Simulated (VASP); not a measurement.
An input for Quantum ESPRESSO's pw.x (written as the equivalent of a VASP run, and not itself run):

```
&CONTROL
  calculation = 'vc-relax'
  pseudo_dir = './pseudo'
  outdir = './out'
  tprnfor = .true.
  tstress = .true.
  nstep = 60
  forc_conv_thr = 0.00039
/
&SYSTEM
  ibrav = 0
  nat = 2
  ntyp = 1
  ecutwfc = 72
  occupations = 'smearing'
  smearing = 'gaussian'
  degauss = 0.003675
  input_dft = 'pbesol'
/
&ELECTRONS
  conv_thr = 7.3e-08
  electron_maxstep = 100
/
&IONS
/
&CELL
/
ATOMIC_SPECIES
  Sn 118.710 Sn.upf
CELL_PARAMETERS angstrom
     0.0000000    3.2445000    3.2445000
     3.2445000    0.0000000    3.2445000
     3.2445000    3.2445000    0.0000000
ATOMIC_POSITIONS crystal
  Sn   0.5000000  0.5000000  0.5000000
  Sn   0.7500000  0.7500000  0.7500000
K_POINTS automatic
  6 6 6 0 0 0
```

Write the VASP files for the same calculation (PBEsol).

One answer among several that fit: 
INCAR:
```
! general
SYSTEM  = Sn
PREC    = Accurate
ENCUT   = 480   ! plane-wave cut-off (eV)
LREAL   = .False.   ! projection in real space or not
LASPH   = .True.

! electronic loop
EDIFF   = 1E-6   ! SCF stop (eV)
NELM    = 100   ! most electronic steps
ALGO    = Normal
LMAXMIX = 4   ! l cut-off of mixed one-centre charges

! smearing
ISMEAR  = 0   ! Gaussian
SIGMA   = 0.05   ! width (eV)

! functional
GGA     = PS   ! PBEsol

! ions
IBRION  = 2
NSW     = 60   ! most ionic steps
ISIF    = 3
EDIFFG  = -0.01   ! ionic stop

! output
LWAVE   = .False.
LCHARG  = .False.
```

### KPOINTS
```
Automatic mesh
0
Gamma
6 6 6
0 0 0
```

POSCAR:
```
Sn
1.0
  0.0000000000   3.2445000000   3.2445000000
  3.2445000000   0.0000000000   3.2445000000
  3.2445000000   3.2445000000   0.0000000000
Sn
2
Cart
  3.2445000000   3.2445000000   3.2445000000
  4.8667500000   4.8667500000   4.8667500000
```

POTCAR, in this order: Sn_d (PBE.64 set). Program: vasp_std.

The two are equivalent in intent, not identical: the potentials are each code's own (VASP's PAW set, PseudoDojo norm-conserving files in pw.x), so ENCUT and ecutwfc are chosen apart and not converted; conv_thr bounds pw.x's estimated SCF error, while EDIFF bounds the energy change between steps; forc_conv_thr acts on force components and is met together with etot_conv_thr.

The compound is Sn in the diamond structure, grey tin, stable below 13 °C. This run relaxes it. Symmetry was kept, so distortions that lower it aren't found.
